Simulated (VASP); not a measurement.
All values below come from PW91 GGA, VASP's PBE PAW potentials (set 64) (plane waves; VASP).

VASP input:

KPOINTS:
```
Automatic mesh
0
G
1 1 1
```

File POSCAR:
```
K atom
1
   12.0000000000     0.0000000000     0.0000000000
    0.0000000000    12.5000000000     0.0000000000
    0.0000000000     0.0000000000    13.0000000000
K
1
Direct
  0.0000000000   0.0000000000   0.0000000000
```

**INCAR**
```
SYSTEM = K atom
PREC = Normal
ENCUT = 520
EDIFF = 1E-6
NELM = 200
ALGO = All
LREAL = .FALSE.
LASPH = .TRUE.
ISMEAR = 0
SIGMA = 0.01
GGA = 91
ISPIN = 2
MAGMOM = 1
LORBIT = 10
LWAVE = .FALSE.
LCHARG = .FALSE.
ISYM = 0
NUPDOWN = 1
```

POTCAR, in this order: K_sv (PBE.64 set). Program: vasp_gam. Read from the step before: WAVECAR.

The resulting files:

File OSZICAR:
```
       N       E                     dE             d eps       ncg     rms           ort
SDA:   1    -0.178206702495E+00   -0.17821E+00    0.00000E+00     9   0.293E-02   0.000E+00
CGA:   2    -0.179046773343E+00   -0.84007E-03   -0.84267E-03     9   0.102E-02  -0.313E-04
CGA:   3    -0.179218397703E+00   -0.17162E-03   -0.17104E-03     9   0.342E-03  -0.141E-04
CGA:   4    -0.179287098706E+00   -0.68701E-04   -0.68704E-04     9   0.120E-03   0.286E-05
CGA:   5    -0.179314144875E+00   -0.27046E-04   -0.26950E-04     9   0.437E-04   0.529E-05
CGA:   6    -0.179327363106E+00   -0.13218E-04   -0.13364E-04     9   0.295E-04  -0.170E-05
CGA:   7    -0.179336171007E+00   -0.88079E-05   -0.91542E-05     9   0.149E-04  -0.311E-05
CGA:   8    -0.179339342112E+00   -0.31711E-05   -0.31777E-05     9   0.442E-05  -0.431E-06
CGA:   9    -0.179340472974E+00   -0.11309E-05   -0.11285E-05     9   0.215E-05   0.617E-07
CGA:  10    -0.179341243558E+00   -0.77058E-06   -0.79833E-06     9   0.139E-05  -0.214E-06
   1 F= -.17934124E+00 E0= -.17934124E+00  d E =-.206287E-26  mag=     1.0000
```

File OUTCAR:
```
------------------------ aborting loop because EDIFF is reached ----------------------------------------
  FORCE on cell =-STRESS in cart. coord.  units (eV):
  Direction    XX          YY          ZZ          XY          YZ          ZX
  --------------------------------------------------------------------------------------
  Total       -0.0635071     -0.0481875     -0.0372102     -0.0000000      0.0000000      0.0000000
  in kB       -0.0521793     -0.0395923     -0.0305730     -0.0000000      0.0000000      0.0000000
  external PRESSURE =      -0.0407815 kB  Pullay stress =       0.0000000 kB
  volume of cell :     1950.00
      direct lattice vectors                 reciprocal lattice vectors
    12.000000000  0.000000000  0.000000000     0.083333333  0.000000000  0.000000000
     0.000000000 12.500000000  0.000000000     0.000000000  0.080000000  0.000000000
     0.000000000  0.000000000 13.000000000     0.000000000  0.000000000  0.076923077
 POSITION                                       TOTAL-FORCE (eV/Angst)
 -----------------------------------------------------------------------------------
      0.00000      0.00000      0.00000        -0.000000      0.000000     -0.000000
 -----------------------------------------------------------------------------------
    total drift:                               -0.000000      0.000000     -0.000000
  FREE ENERGIE OF THE ION-ELECTRON SYSTEM (eV)
  ---------------------------------------------------
  free  energy   TOTEN  =        -0.1793412436 eV

  energy  without entropy=       -0.1793412436  energy(sigma->0) =       -0.17934124

 total charge

# of ion       s       p       d       tot
------------------------------------------
    1        1.989   5.528   0.000   7.518

 magnetization (x)

# of ion       s       p       d       tot
------------------------------------------
    1        0.045  -0.008   0.000   0.037
```
(Selected blocks of OUTCAR.)

The cell is a free atom in a box.
